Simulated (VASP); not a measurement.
# ZrPbO3 (Pm-3m) in VASP: single point with PBEsol

Aim: the single point of ZrPbO3 with PBEsol.

Everything below comes from runs of VASP 6.6.1. Logs are shortened: lines on timing, memory, paths and dates and some standing lists are left out, and cuts for length are marked.

### Step 1. The cell of the first run

Symmetry: Pm-3m, No. 221, cubic system. The conventional cell has a = 4.141 Å, b = 4.141 Å, c = 4.141 Å, α = 90.00°, β = 90.00°, γ = 90.00°. Within 3.9 Å of Pb (site symmetry m-3m) lie 12 O at 2.93 Å and 8 Zr at 3.59 Å. Within 2.7 Å of O (site symmetry 4/mmm) lie 2 Zr at 2.07 Å. Zr (site symmetry m-3m) has 6 O at 2.07 Å within 2.7 Å.

### Step 2. Single point, PBEsol

Input file INCAR:

```
SYSTEM = ZrPbO3
  ALGO = Normal
  EDIFF = 1E-6
  ENCUT = 600
  GGA = PS
  GGA_COMPAT = .False.
  ISIF = 2
  ISMEAR = 0
  LASPH = .True.
  LCHARG = .False.
  LREAL = .False.
  LWAVE = .False.
  NBANDS = 30
  NELM = 120
  PREC = Accurate
  SIGMA = 0.02
```

Input file KPOINTS:

```
k-points
0
Gamma
  8 8 8
  0 0 0
```

Input file POSCAR:

```
ZrPbO3
1.0
    4.1411442479      0.0000000000      0.0000000000
    0.0000000000      4.1411442479      0.0000000000
    0.0000000000      0.0000000000      4.1411442479
Pb O Zr
1 3 1
Direct
    0.0000000000      0.0000000000      0.0000000000
    0.5000000000      0.5000000000      0.0000000000
    0.0000000000      0.5000000000      0.5000000000
    0.5000000000      0.0000000000      0.5000000000
    0.5000000000      0.5000000000      0.5000000000
```

Potentials or basis: VASP PAW PBE potentials, release 64 (Pb_d, O, Zr_sv).

On the command line:

```
> cat potpaw_PBE.64/Pb_d/POTCAR potpaw_PBE.64/O/POTCAR potpaw_PBE.64/Zr_sv/POTCAR > POTCAR
> mpirun -np 1 vasp_std > vasp.out
```

OUTCAR:

```text
SYSTEM = ZrPbO3
   EDIFF = 1E-6
   ENCUT = 600
   GGA = PS
   ISIF = 2
   ISMEAR = 0
   LASPH = .True.
   LREAL = .False.
   NELM = 120
   PREC = Accurate

 ion  position               nearest neighbor table
   1  0.000  0.000  0.000-   2 2.93   3 2.93   4 2.93   3 2.93   4 2.93   2 2.93   3 2.93   3 2.93
                             2 2.93   4 2.93   4 2.93   2 2.93   5 3.59   5 3.59   5 3.59   5 3.59
   2  0.500  0.500  0.000-   5 2.07   5 2.07   1 2.93   1 2.93   1 2.93   1 2.93
   3  0.000  0.500  0.500-   5 2.07   5 2.07   1 2.93   1 2.93   1 2.93   1 2.93
   4  0.500  0.000  0.500-   5 2.07   5 2.07   1 2.93   1 2.93   1 2.93   1 2.93
   5  0.500  0.500  0.500-   2 2.07   3 2.07   4 2.07   2 2.07   4 2.07   3 2.07   1 3.59   1 3.59
                             1 3.59   1 3.59   1 3.59   1 3.59   1 3.59   1 3.59

  LATTYP: Found a simple cubic cell.
 ALAT       =     4.1411442479

  Lattice vectors:

 A1 = (   4.1411442479,   0.0000000000,   0.0000000000)
 A2 = (   0.0000000000,   4.1411442479,   0.0000000000)
 A3 = (   0.0000000000,   0.0000000000,   4.1411442479)

Analysis of symmetry for initial positions (statically):
=====================================================================
 Subroutine PRICEL returns:
 Original cell was already a primitive cell.

 Routine SETGRP: Setting up the symmetry group for a
 simple cubic supercell.

 Subroutine GETGRP returns: Found 48 space group operations
 (whereof 48 operations were pure point group operations)
 out of a pool of 48 trial point group operations.

The static configuration has the point symmetry O_h .

Analysis of symmetry for dynamics (positions and initial velocities):
=====================================================================
 Subroutine PRICEL returns:
 Original cell was already a primitive cell.

 Routine SETGRP: Setting up the symmetry group for a
 simple cubic supercell.

 Subroutine GETGRP returns: Found 48 space group operations
 (whereof 48 operations were pure point group operations)
 out of a pool of 48 trial point group operations.

The dynamic configuration has the point symmetry O_h .

 Subroutine INISYM returns: Found 48 space group operations
 (whereof 48 operations are pure point group operations),
 and found     1 'primitive' translations

[... 94 lines left out ...]
   ISPIN  =      1    spin polarized calculation?
   LNONCOLLINEAR =      F non collinear calculations
   LSORBIT =      F    spin-orbit coupling
   LASPH  =      T    aspherical Exc in radial PAW
   ENCUT  =  600.0 eV  44.10 Ry    6.64 a.u.   8.27  8.27  8.27*2*pi/ulx,y,z
   NELM   =    120;   NELMIN=  2; NELMDL= -5     # of ELM steps
   EDIFF  = 0.1E-05   stopping-criterion for ELM
   LREAL  =      F    real-space projection
   EDIFFG = 0.1E-04   stopping-criterion for IOM
   NSW    =      0    number of steps for IOM
   IBRION =     -1    ionic relax: 0-MD 1-quasi-New 2-CG
   NFREE  =      0    steps in history (QN), initial steepest desc. (CG)
   ISIF   =      2    stress and relaxation
   ISYM   =      2    0-nonsym 1-usesym 2-fastsym
   POTIM  = 0.5000    time-step for ionic-motion
   TEBEG  =    0.0;   TEEND  =   0.0 temperature during run
   PSTRESS=    0.0 pullay stress
   NELECT =      44.0000    total number of electrons
   NUPDOWN=      -1.0000    fix difference up-down
   EMIN   =  10.00;   EMAX   =-10.00  energy-range for DOS
   EFERMI =   0.00;   METHOD = LEGACY
   ISMEAR =     0;   SIGMA  =   0.02  broadening in eV -4-tet -1-fermi 0-gaus
   EFERMI_NEDOS =   21; number of points for ismear=-14 and -15
   IALGO  =     38    algorithm
   IMIX   =      4    mixing-type and parameters
     AMIX     =   0.40;   BMIX     =  1.00
     AMIX_MAG =   1.60;   BMIX_MAG =  1.00
  volume/ion in A,a.u.               =      14.20        95.85
  Fermi-wavevector in a.u.,A,eV,Ry     =   1.395636  2.637369 26.501410  1.947799
  Thomas-Fermi vector in A             =   2.519068
   LORBIT       =      0    0 simple, 1 ext, 2 COOP (PROOUT), +10 PAW based schemes
   GGA     = PS    functional components
   LHFCALC =     F    Hartree Fock is set to
   AEXX    =    0.0000 exact exchange contribution
   IVDW    =     0    specifies the selected vdW correction
   LEPSILON=     F    determine dielectric tensor
   LRPA    =     F    only Hartree local field effects (RPA)
 non-spin polarized calculation
 Gauss-broadening in eV      SIGMA  =   0.02
  energy-cutoff  :      600.00
  volume of cell :       71.02
 maximum number of plane-waves:      2392
 NGX is ok and might be reduce to    36
   NGX = 17   NGY = 17   NGZ = 17

 number of electron      43.9999992 magnetization

 Free energy of the ion-electron system (eV)
  ---------------------------------------------------
  ext. energy  EPLUGINS =         0.00000000
  ---------------------------------------------------
  free energy    TOTEN  =       -41.10188317 eV

  energy without entropy =      -41.10188317  energy(sigma->0) =      -41.10188317

 E-fermi :   5.4903     XC(G=0): -11.2803

 val. band max:        5.4034037577   @ k =   0.5000   0.5000   0.0000
 cond. band min:       7.7337584311   @ k =   0.5000   0.0000   0.0000
 fundamental gap:      2.3303546734
 Fermi energy:         5.4902707183

 k-point     1 :       0.0000    0.0000    0.0000
  band No.  band energies     occupation
      1     -41.3390      2.00000
      2     -19.5825      2.00000
      3     -19.5825      2.00000
      4     -19.5825      2.00000
      5     -11.3341      2.00000
      6     -10.9182      2.00000
[... 781 lines left out ...]
     29      14.6580      0.00000
     30      17.4059      0.00000

 [... further k-points ...]
[... 5 lines left out ...]
  --------------------------------------------------------------------------------------
  -------------------------------------------------------------------------------------
  Total        0.0513601      0.0513601      0.0513601      0.0000000      0.0000000     -0.0000000
  in kB        1.1587111      1.1587111      1.1587111      0.0000000      0.0000000     -0.0000000
  external PRESSURE =       1.1587111 kB  Pullay stress =       0.0000000 kB

 VOLUME and BASIS-vectors are now :
 -----------------------------------------------------------------------------
  energy-cutoff  :      600.00
  volume of cell :       71.02
      direct lattice vectors                 reciprocal lattice vectors
     4.141144248  0.000000000  0.000000000     0.241479152  0.000000000  0.000000000
     0.000000000  4.141144248  0.000000000     0.000000000  0.241479152  0.000000000
     0.000000000  0.000000000  4.141144248     0.000000000  0.000000000  0.241479152

 POSITION                                       TOTAL-FORCE (eV/Angst)
 -----------------------------------------------------------------------------------
      0.00000      0.00000      0.00000         0.000000      0.000000      0.000000
      2.07057      2.07057      0.00000         0.000000      0.000000      0.000000
      0.00000      2.07057      2.07057         0.000000      0.000000      0.000000
      2.07057      0.00000      2.07057         0.000000      0.000000      0.000000
      2.07057      2.07057      2.07057         0.000000      0.000000      0.000000
 -----------------------------------------------------------------------------------
    total drift:                                0.000000      0.000000      0.000000

  FREE ENERGIE OF THE ION-ELECTRON SYSTEM (eV)
  ---------------------------------------------------
  free  energy   TOTEN  =       -41.1018831664 eV

  energy  without entropy=      -41.1018831664  energy(sigma->0) =      -41.10188317
```

stdout:

```text
POSCAR found type information on POSCAR PbO Zr
 POSCAR found :  3 types and       5 ions
 scaLAPACK will be used
 -----------------------------------------------------------------------------
|                                                                             |
|                                                                             |
|     You enforced a specific xc type in the INCAR file but a different       |
|     I HOPE YOU KNOW WHAT YOU ARE DOING!                                     |
|                                                                             |
 -----------------------------------------------------------------------------

 LDA part: xc-table for (Slater+PW92), standard interpolation
 POSCAR, INCAR and KPOINTS ok, starting setup
 FFT: planning ... GRIDC
 FFT: planning ... GRID_SOFT
 FFT: planning ... GRID
 WAVECAR not read
 entering main loop
```

Wall time 72 s (1 thread of Intel Xeon 8481C, shared host); peak memory 0.26 GiB.

Results:

| Item | Value |
| --- | --- |
| Free energy | -41.1019 eV |
| Pressure | 0.1 GPa |
| Band gap on the k mesh | 2.33 eV (least direct gap 2.36 eV) |

Levels at points of the mesh, in eV from the valence-band top:
| k point | band 18 | band 19 | band 20 | band 21 | band 22 | band 23 | band 24 | band 25 | band 26 | band 27 |
| --- | --- | --- | --- | --- | --- | --- | --- | --- | --- | --- |
| (0.00, 0.00, 0.00) | -1.04 | -1.04 | -0.39 | -0.39 | -0.39 | 3.69 | 3.69 | 3.69 | 6.48 | 6.48 |
| (0.50, 0.00, 0.00) | -1.56 | -1.29 | -0.43 | -0.43 | -0.03 | 2.33 | 3.73 | 5.10 | 5.10 | 6.67 |
| (0.50, 0.50, 0.00) | -2.11 | -2.11 | -1.60 | -0.76 | 0.00 | 4.30 | 4.44 | 4.44 | 5.94 | 5.94 |
| (0.50, 0.50, 0.50) | -3.92 | -3.55 | -0.03 | -0.03 | -0.03 | 5.68 | 5.68 | 5.68 | 7.29 | 7.29 |

Caveat: the PAW data sets were made with another functional, which shifts forces and pressure a little; spin-orbit coupling is left out, which moves the levels of the heavy elements. A k mesh can miss the band edges.
